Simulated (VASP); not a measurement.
These are LDA (Ceperley-Alder, Perdew-Zunger), VASP's LDA PAW potentials (set 64) (plane waves; VASP) values and carry that method's errors.

VASP ran on this input.

### POSCAR
```
Cu3Au
1
    3.4869111995    -0.0000000000    -0.0000000000
   -0.0000000000     3.4869111995    -0.0000000000
   -0.0000000000    -0.0000000000     3.4869111995
Cu Au
3 1
Direct
  0.0000000000   0.5000000000   0.5000000000
  0.5000000000   0.0000000000   0.5000000000
  0.5000000000   0.5000000000   0.0000000000
  0.0000000000   0.0000000000   0.0000000000
```

INCAR:
```
SYSTEM  =  Cu3Au
ENCUT  =  500   ! plane-wave cut-off (eV)
LCHARG  =  .FALSE.
NELM  =  100   ! most electronic steps
ISIF  =  3
ALGO  =  Normal
EDIFFG  =  -0.02   ! ionic stop
LASPH  =  .TRUE.   ! aspherical one-centre terms
LMAXMIX  =  6   ! l cut-off of mixed one-centre charges
EDIFF  =  1E-6   ! SCF stop (eV)
ISMEAR  =  1   ! Methfessel-Paxton
PREC  =  Accurate
PSTRESS  =  450
LWAVE  =  .FALSE.
IBRION  =  2   ! conjugate gradients
SIGMA  =  0.1
NSW  =  40   ! most ionic steps
LREAL  =  .FALSE.   ! projection in real space or not
```

File KPOINTS:
```
Automatic mesh
0
G
9 9 9
0 0 0
```

POTCAR, in this order: Cu Au (LDA.64 set). Program: vasp_std.

What VASP printed:

### OSZICAR
```
       N       E                     dE             d eps       ncg     rms          rms(c)
DAV:   1     0.348970391536E+03    0.34897E+03   -0.20420E+04  1980   0.288E+03
DAV:   2     0.105678119217E+02   -0.33840E+03   -0.32859E+03  1824   0.452E+02
DAV:   3    -0.200887717237E+02   -0.30657E+02   -0.29635E+02  2108   0.182E+02
DAV:   4    -0.209337486061E+02   -0.84498E+00   -0.83241E+00  2582   0.351E+01
DAV:   5    -0.209445468860E+02   -0.10798E-01   -0.10791E-01  2730   0.304E+00    0.221E+01
DAV:   6    -0.186804947033E+02    0.22641E+01   -0.22030E+01  1976   0.115E+02    0.774E+00
DAV:   7    -0.180141831278E+02    0.66631E+00   -0.61326E+00  2236   0.824E+01    0.798E+00
DAV:   8    -0.179070965203E+02    0.10709E+00   -0.42740E-01  2750   0.137E+01    0.415E+00
DAV:   9    -0.178825571094E+02    0.24539E-01   -0.21173E-01  2906   0.120E+01    0.144E+00
DAV:  10    -0.178720902504E+02    0.10467E-01   -0.69172E-02  2944   0.699E+00    0.243E-01
DAV:  11    -0.178721690738E+02   -0.78823E-04   -0.37154E-03  2712   0.910E-01    0.117E-01
DAV:  12    -0.178721127568E+02    0.56317E-04   -0.36632E-04  2890   0.301E-01    0.252E-02
DAV:  13    -0.178721116641E+02    0.10927E-05   -0.36897E-05  2610   0.898E-02    0.102E-02
DAV:  14    -0.178721117751E+02   -0.11097E-06   -0.64642E-07  1066   0.207E-02
   1 F= -.59645020E+01 E0= -.59636441E+01  d E =-.596450E+01
```

### OUTCAR
```
------------------------ aborting loop because EDIFF is reached ----------------------------------------
  FORCE on cell =-STRESS in cart. coord.  units (eV):
  Direction    XX          YY          ZZ          XY          YZ          ZX
  --------------------------------------------------------------------------------------
  Total       11.9315280     11.9315280     11.9315280      0.0000000      0.0000000      0.0000000
  in kB      450.9038922    450.9038922    450.9038922      0.0000000      0.0000000      0.0000000
  external PRESSURE =       0.9038922 kB  Pullay stress =     450.0000000 kB
  volume of cell :       42.40
      direct lattice vectors                 reciprocal lattice vectors
     3.486911200  0.000000000  0.000000000     0.286786770  0.000000000  0.000000000
     0.000000000  3.486911200  0.000000000     0.000000000  0.286786770  0.000000000
     0.000000000  0.000000000  3.486911200     0.000000000  0.000000000  0.286786770
  FREE ENERGIE OF THE ION-ELECTRON SYSTEM (eV)
  ---------------------------------------------------
  free  energy   TOTEN  =       -17.8721117751 eV

  energy  without entropy=      -17.8695381879  energy(sigma->0) =      -17.87125391
  enthalpy is  TOTEN    =        -5.9645020075 eV   P V=       11.9076097676

 reached required accuracy - stopping structural energy minimisation
```
(Selected blocks of OUTCAR.)

The compound is Cu3Au in the L1_2 structure. It was relaxed first under an external pressure of 45 GPa.
